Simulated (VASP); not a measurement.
Input:

```xyz
1
Lattice="-1.4599 1.4599 1.4599 1.4599 -1.4599 1.4599 1.4599 1.4599 -1.4599" Properties=species:S:1:pos:R:3 pbc="T T T"
V      0.0000     0.0000     0.0000
```

Calculation: LDA (Ceperley-Alder, Perdew-Zunger), VASP's LDA PAW potentials (set 64) (plane waves; VASP). Settings: 480 eV cut-off, 20×20×20 Γ-centred mesh, first-order Methfessel-Paxton smearing of 0.10 eV, potentials V_sv.

Stress in GPa, positive for a compressed cell; the cube axes lie along x, y and z, and the ions stay on their sites.

```csv
strain,σxx,σyy,σzz
none,1.57,1.57,1.57
εzz = +0.5 %,0.77,0.77,-0.01
εzz = -0.5 %,2.40,2.40,3.21
εzz = +1.0 %,-0.03,-0.03,-1.54
εzz = -1.0 %,3.25,3.25,4.89
εzz = +1.5 %,-0.81,-0.81,-3.03
εzz = -1.5 %,4.13,4.13,6.61
εzz = +2.0 %,-1.58,-1.58,-4.47
εzz = -2.0 %,5.02,5.02,8.37
```

Task: Fit C11 and C12 to these rows, and predict the stress for εzz = -3.0 %.

Result: Least squares on Δσ_i = −C11 ε_i − C12 (ε_j + ε_k) over all components shown gives C11 = 321 GPa and C12 = 165 GPa, and so σxx, σyy, σzz = 6.51, 6.51, 11.21 GPa. The run gave 6.89, 6.89, 11.98 GPa; the difference holds the non-linear terms and numerical noise.

Left out are shears, moved atoms, failed runs and, from the fit, strains over 2.5 %.

The compound is V in the bcc structure. The run is not spin-polarised, so no magnetic state was tried.
